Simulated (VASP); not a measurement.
# Li3Y5 (R-3m) in VASP: single point with PBEsol

Aim: the single point of Li3Y5 with PBEsol.

All numbers are computed with VASP 6.6.1; they aren't measurements. Logs are shortened: lines on timing, memory, paths and dates and some standing lists are left out, and cuts for length are marked.

## Step 1: The cell of the first run

Symmetry: R-3m, No. 166, trigonal system. The conventional cell has a = 6.803 Å, b = 6.803 Å, c = 16.664 Å, α = 90.00°, β = 90.00°, γ = 120.00°. Within 4.5 Å of Y (site symmetry 2/m) lie 8 Y at 3.40 Å and 4 Li at 3.40 Å. Y (site symmetry -3m) has 6 Y at 3.40 Å and 6 Li at 3.40 Å within 4.5 Å. Within 4.5 Å of Y (site symmetry -3m) lie 6 Y at 3.40 Å and 6 Li at 3.40 Å. Li (site symmetry 2/m) has 8 Y at 3.40 Å and 4 Li at 3.40 Å within 4.5 Å.

## Step 2: Single point, PBEsol

Input file INCAR:

```
PREC = Accurate
ENCUT = 750
EDIFF = 1E-6
ISMEAR = -1
SIGMA = 0.1
LREAL = False
LASPH = True
NELM = 120
ALGO = Normal
ISIF = 2
LWAVE = False
LCHARG = True
GGA = PS
LELF = True
LVHAR = True
NBANDS = 42
GGA_COMPAT = False
```

Input file KPOINTS:

```
regular mesh
0
Gamma
  4 4 4
```

Input file POSCAR:

```
Li3Y5
1.0
    0.0000000000      4.8105811006      4.8105811006
    4.8105811006      0.0000000000      4.8105811006
    4.8105811006      4.8105811006      0.0000000000
Y Li
5 3
Direct
    0.0000000000      0.0000000000      0.0000000000
    0.0000000000      0.5000000000      0.0000000000
    0.0000000000      0.5000000000      0.5000000000
    0.5000000000      0.0000000000      0.0000000000
    0.5000000000      0.5000000000      0.0000000000
    0.0000000000      0.0000000000      0.5000000000
    0.5000000000      0.0000000000      0.5000000000
    0.5000000000      0.5000000000      0.5000000000
```

Potentials or basis: VASP PAW PBE potentials, release 64 (Y_sv, Li_sv).

On the command line:

```console
$ cat potpaw_PBE.64/Y_sv/POTCAR potpaw_PBE.64/Li_sv/POTCAR > POTCAR
$ mpirun -np 1 vasp_std > vasp.out
```

OUTCAR:

```text
PREC = Accurate
   ENCUT = 750
   EDIFF = 1E-6
   ISMEAR = -1
   LREAL = False
   LASPH = True
   NELM = 120
   ISIF = 2
   GGA = PS

 ion  position               nearest neighbor table
   1  0.000  0.000  0.000-   2 3.40   4 3.40   6 3.40   3 3.40   6 3.40   7 3.40   2 3.40   3 3.40
                             5 3.40   4 3.40   5 3.40   7 3.40
   2  0.000  0.500  0.000-   1 3.40   3 3.40   5 3.40   3 3.40   6 3.40   8 3.40   1 3.40   4 3.40
                             6 3.40   4 3.40   5 3.40   8 3.40
   3  0.000  0.500  0.500-   2 3.40   6 3.40   8 3.40   1 3.40   2 3.40   5 3.40   1 3.40   6 3.40
                             7 3.40   5 3.40   7 3.40   8 3.40
   4  0.500  0.000  0.000-   1 3.40   5 3.40   7 3.40   6 3.40   7 3.40   8 3.40   2 3.40   5 3.40
                             8 3.40   1 3.40   2 3.40   6 3.40
   5  0.500  0.500  0.000-   2 3.40   4 3.40   8 3.40   3 3.40   7 3.40   8 3.40   1 3.40   4 3.40
                             7 3.40   1 3.40   2 3.40   3 3.40
   6  0.000  0.000  0.500-   1 3.40   3 3.40   1 3.40   2 3.40   4 3.40   2 3.40   3 3.40   4 3.40

   7  0.500  0.000  0.500-   4 3.40   1 3.40   4 3.40   5 3.40   3 3.40   5 3.40   1 3.40   3 3.40

   8  0.500  0.500  0.500-   3 3.40   5 3.40   2 3.40   4 3.40   5 3.40   4 3.40   2 3.40   3 3.40

  LATTYP: Found a face centered cubic cell.
 ALAT       =     9.6211622012

  Lattice vectors:

 A1 = (   0.0000000000,   4.8105811006,   4.8105811006)
 A2 = (   4.8105811006,   0.0000000000,   4.8105811006)
 A3 = (   4.8105811006,   4.8105811006,   0.0000000000)

Analysis of symmetry for initial positions (statically):
=====================================================================
 Subroutine PRICEL returns:
 Original cell was already a primitive cell.

 Routine SETGRP: Setting up the symmetry group for a
 face centered cubic supercell.

 Subroutine GETGRP returns: Found 12 space group operations
 (whereof  4 operations were pure point group operations)
 out of a pool of 48 trial point group operations.

The static configuration has the point symmetry C_2h.
 The point group associated with its full space group is D_3d.

Analysis of symmetry for dynamics (positions and initial velocities):
=====================================================================
 Subroutine PRICEL returns:
 Original cell was already a primitive cell.

 Routine SETGRP: Setting up the symmetry group for a
 face centered cubic supercell.

 Subroutine GETGRP returns: Found 12 space group operations
 (whereof  4 operations were pure point group operations)
 out of a pool of 48 trial point group operations.

The dynamic configuration has the point symmetry C_2h.
 The point group associated with its full space group is D_3d.

 Subroutine INISYM returns: Found 12 space group operations
 (whereof  4 operations are pure point group operations),
 and found     1 'primitive' translations

----------------------------------------------------------------------------------------

                                     Primitive cell

  volume of cell :     222.6500

  direct lattice vectors                    reciprocal lattice vectors
     0.000000000  4.810581101  4.810581101    -0.103937547  0.103937547  0.103937547
     4.810581101  0.000000000  4.810581101     0.103937547 -0.103937547  0.103937547
     4.810581101  4.810581101  0.000000000     0.103937547  0.103937547 -0.103937547

  length of vectors
     6.803189035  6.803189035  6.803189035     0.180025112  0.180025112  0.180025112

  position of ions in fractional coordinates (direct lattice)
     0.000000000  0.000000000  0.000000000
     0.000000000  0.500000000  0.000000000
     0.000000000  0.500000000  0.500000000
     0.500000000  0.000000000  0.000000000
     0.500000000  0.500000000  0.000000000
     0.000000000  0.000000000  0.500000000
     0.500000000  0.000000000  0.500000000
     0.500000000  0.500000000  0.500000000

  ion indices of the primitive-cell ions
   primitive index   ion index
                 1           1
                 2           2
                 3           3
                 4           4
                 5           5
                 6           6
                 7           7
                 8           8

----------------------------------------------------------------------------------------

 KPOINTS: regular mesh

Automatic generation of k-mesh.
 Grid dimensions read from file:
 generate k-points for:    4    4    4

 Generating k-lattice:

  Cartesian coordinates                     Fractional coordinates (reciprocal lattice)
    -0.025984387  0.025984387  0.025984387     0.250000000  0.000000000  0.000000000
     0.025984387 -0.025984387  0.025984387     0.000000000  0.250000000  0.000000000
     0.025984387  0.025984387 -0.025984387     0.000000000  0.000000000  0.250000000

  Length of vectors
     0.045006278  0.045006278  0.045006278

  Shift w.r.t. Gamma in fractional coordinates (k-lattice)
     0.000000000  0.000000000  0.000000000

 Subroutine IBZKPT returns following result:
 ===========================================

 Found     13 irreducible k-points:

 Following reciprocal coordinates:
            Coordinates               Weight
  0.000000  0.000000  0.000000      1.000000
  0.250000  0.000000  0.000000      6.000000
  0.000000  0.000000  0.250000      2.000000
  0.500000  0.000000  0.000000      3.000000
  0.000000  0.000000  0.500000      1.000000
  0.250000  0.250000  0.000000      6.000000
  0.500000  0.250000  0.000000     12.000000
  0.000000  0.500000  0.250000      6.000000
  0.250000  0.000000  0.500000      6.000000
 -0.250000  0.250000  0.000000      6.000000
  0.000000 -0.250000  0.250000      6.000000
  0.500000  0.500000  0.000000      3.000000
 -0.250000  0.500000  0.250000      6.000000
   k-points           NKPTS =     13   k-points in BZ     NKDIM =     13   number of bands    NBANDS=     42
   number of dos      NEDOS =    301   number of ions     NIONS =      8
   total plane-waves  NPLWV = 262144
   dimension x,y,z NGX =    64 NGY =   64 NGZ =   64
   dimension x,y,z NGXF=   128 NGYF=  128 NGZF=  128
   ions per type =               5   3
   NGX,Y,Z   is equivalent  to a cutoff of  15.64, 15.64, 15.64 a.u.
   NGXF,Y,Z  is equivalent  to a cutoff of  31.28, 31.28, 31.28 a.u.
 SYSTEM =  unknown system
   PREC   = accura    normal or accurate (medium, high low for compatibility)
   ISTART =      0    job   : 0-new  1-cont  2-samecut
   ICHARG =      2    charge: 1-file 2-atom 10-const
   ISPIN  =      1    spin polarized calculation?
   LNONCOLLINEAR =      F non collinear calculations
   LSORBIT =      F    spin-orbit coupling
   LASPH  =      T    aspherical Exc in radial PAW
   ENCUT  =  750.0 eV  55.12 Ry    7.42 a.u.  15.19 15.19 15.19*2*pi/ulx,y,z
   NELM   =    120;   NELMIN=  2; NELMDL= -5     # of ELM steps
   EDIFF  = 0.1E-05   stopping-criterion for ELM
   LREAL  =      F    real-space projection
   EDIFFG = 0.1E-04   stopping-criterion for IOM
   NSW    =      0    number of steps for IOM
   IBRION =     -1    ionic relax: 0-MD 1-quasi-New 2-CG
   NFREE  =      0    steps in history (QN), initial steepest desc. (CG)
   ISIF   =      2    stress and relaxation
   ISYM   =      2    0-nonsym 1-usesym 2-fastsym
   POTIM  = 0.5000    time-step for ionic-motion
   TEBEG  =    0.0;   TEEND  =   0.0 temperature during run
   PSTRESS=    0.0 pullay stress
   NELECT =      64.0000    total number of electrons
   NUPDOWN=      -1.0000    fix difference up-down
   EMIN   =  10.00;   EMAX   =-10.00  energy-range for DOS
   EFERMI =   0.00;   METHOD = LEGACY
   ISMEAR =    -1;   SIGMA  =   0.10  broadening in eV -4-tet -1-fermi 0-gaus
   EFERMI_NEDOS =   21; number of points for ismear=-14 and -15
   IALGO  =     38    algorithm
   IMIX   =      4    mixing-type and parameters
     AMIX     =   0.40;   BMIX     =  1.00
     AMIX_MAG =   1.60;   BMIX_MAG =  1.00
  volume/ion in A,a.u.               =      27.83       187.81
  Fermi-wavevector in a.u.,A,eV,Ry     =   1.080423  2.041704 15.882279  1.167315
  Thomas-Fermi vector in A             =   2.216414
   LORBIT       =      0    0 simple, 1 ext, 2 COOP (PROOUT), +10 PAW based schemes
   GGA     = PS    functional components
   LHFCALC =     F    Hartree Fock is set to
   AEXX    =    0.0000 exact exchange contribution
   IVDW    =     0    specifies the selected vdW correction
   LEPSILON=     F    determine dielectric tensor
   LRPA    =     F    only Hartree local field effects (RPA)
 non-spin polarized calculation
  energy-cutoff  :      750.00
  volume of cell :      222.65
 maximum number of plane-waves:     10446
 NGX is ok and might be reduce to    64
   NGX = 31   NGY = 31   NGZ = 31

 number of electron      64.0000006 magnetization

 Free energy of the ion-electron system (eV)
  ---------------------------------------------------
  ext. energy  EPLUGINS =         0.00000000
  ---------------------------------------------------
  free energy    TOTEN  =       -38.58450789 eV

  energy without entropy =      -38.21330196  energy(sigma->0) =      -38.39890493

 E-fermi :   2.2885     XC(G=0):  -8.8684

 val. band max:        2.2733502393   @ k =  -0.2500   0.5000   0.2500
 cond. band min:       2.3001804822   @ k =   0.2500   0.0000   0.5000
 fundamental gap:      0.0268302429
 Fermi energy:         2.2885355949

 k-point     1 :       0.0000    0.0000    0.0000
  band No.  band energies     occupation
      1     -43.0542      2.00000
      2     -43.0514      2.00000
      3     -43.0514      2.00000
      4     -40.5705      2.00000
      5     -40.4784      2.00000
      6     -40.2105      2.00000
[... 34 lines left out ...]
     41       4.2761      0.00000
     42       4.2761      0.00000

 k-point     2 :       0.2500    0.0000    0.0000
  band No.  band energies     occupation
      1     -43.0539      2.00000
      2     -43.0518      2.00000
      3     -43.0514      2.00000
      4     -40.5698      2.00000
      5     -40.4769      2.00000
      6     -40.2052      2.00000
[... 34 lines left out ...]
     41       4.0113      0.00000
     42       4.5578      0.00000

 k-point     3 :       0.0000    0.0000    0.2500
  band No.  band energies     occupation
      1     -43.0542      2.00000
      2     -43.0514      2.00000
      3     -43.0514      2.00000
      4     -40.5687      2.00000
      5     -40.4786      2.00000
      6     -40.2124      2.00000
[... 34 lines left out ...]
     41       4.3411      0.00000
     42       4.3411      0.00000

 k-point     4 :       0.5000    0.0000    0.0000
  band No.  band energies     occupation
      1     -43.0533      2.00000
      2     -43.0523      2.00000
      3     -43.0514      2.00000
      4     -40.5691      2.00000
      5     -40.4754      2.00000
      6     -40.1960      2.00000
[... 349 lines left out ...]
     41       3.9558      0.00000
     42       4.6436      0.00000

 k-point    12 :       0.5000    0.5000    0.0000
  band No.  band energies     occupation
      1     -43.0533      2.00000
      2     -43.0523      2.00000
      3     -43.0514      2.00000
      4     -40.5680      2.00000
      5     -40.4754      2.00000
      6     -40.1984      2.00000
[... 34 lines left out ...]
     41       3.5863      0.00000
     42       4.1481      0.00000

 k-point    13 :      -0.2500    0.5000    0.2500
  band No.  band energies     occupation
      1     -43.0533      2.00000
      2     -43.0523      2.00000
      3     -43.0514      2.00000
      4     -40.5680      2.00000
      5     -40.4754      2.00000
      6     -40.1976      2.00000
[... 34 lines left out ...]
     41       3.6075      0.00000
     42       4.4654      0.00000

------------------------ aborting loop because EDIFF is reached ----------------------------------------

  FORCE on cell =-STRESS in cart. coord.  units (eV):
  Direction    XX          YY          ZZ          XY          YZ          ZX
  --------------------------------------------------------------------------------------
  -------------------------------------------------------------------------------------
  Total       -0.1593239     -0.1593239     -0.1593239     -0.3096726      0.3096726      0.3096726
  in kB       -1.1464865     -1.1464865     -1.1464865     -2.2283879      2.2283879      2.2283879
  external PRESSURE =      -1.1464865 kB  Pullay stress =       0.0000000 kB

 VOLUME and BASIS-vectors are now :
 -----------------------------------------------------------------------------
  energy-cutoff  :      750.00
  volume of cell :      222.65
      direct lattice vectors                 reciprocal lattice vectors
     0.000000000  4.810581101  4.810581101    -0.103937547  0.103937547  0.103937547
     4.810581101  0.000000000  4.810581101     0.103937547 -0.103937547  0.103937547
     4.810581101  4.810581101  0.000000000     0.103937547  0.103937547 -0.103937547

 POSITION                                       TOTAL-FORCE (eV/Angst)
 -----------------------------------------------------------------------------------
      0.00000      0.00000      0.00000         0.000000      0.000000     -0.000000
      2.40529      0.00000      2.40529         0.000000      0.000000      0.000000
      4.81058      2.40529      2.40529         0.000000      0.000000     -0.000000
      0.00000      2.40529      2.40529         0.000000      0.000000      0.000000
      2.40529      2.40529      4.81058        -0.000000     -0.000000     -0.000000
      2.40529      2.40529      0.00000         0.000000      0.000000     -0.000000
      2.40529      4.81058      2.40529         0.000000      0.000000     -0.000000
      4.81058      4.81058      4.81058         0.000000      0.000000     -0.000000
 -----------------------------------------------------------------------------------
    total drift:                                0.000000      0.000000     -0.000000

  FREE ENERGIE OF THE ION-ELECTRON SYSTEM (eV)
  ---------------------------------------------------
  free  energy   TOTEN  =       -38.5845078915 eV

  energy  without entropy=      -38.2133019618  energy(sigma->0) =      -38.39890493
```

Wall time 3.2 min (1 thread of AMD EPYC 9R45 (Zen 5), shared host); peak memory 0.63 GiB.

What came out:

```
Free energy            : -38.5845 eV
Pressure               : -0.1 GPa
Band gap on the k mesh : zero (bands 32 and 33 overlap by 0.14 eV)
```

Stress tensor (GPa, compression positive):
```
-0.11 -0.22  0.22
-0.22 -0.11  0.22
 0.22  0.22 -0.11
```

Caveat: the PAW data sets were made with another functional, which shifts forces and pressure a little.

The gap in the log of VASP goes by the Fermi energy; the results here count the filled bands.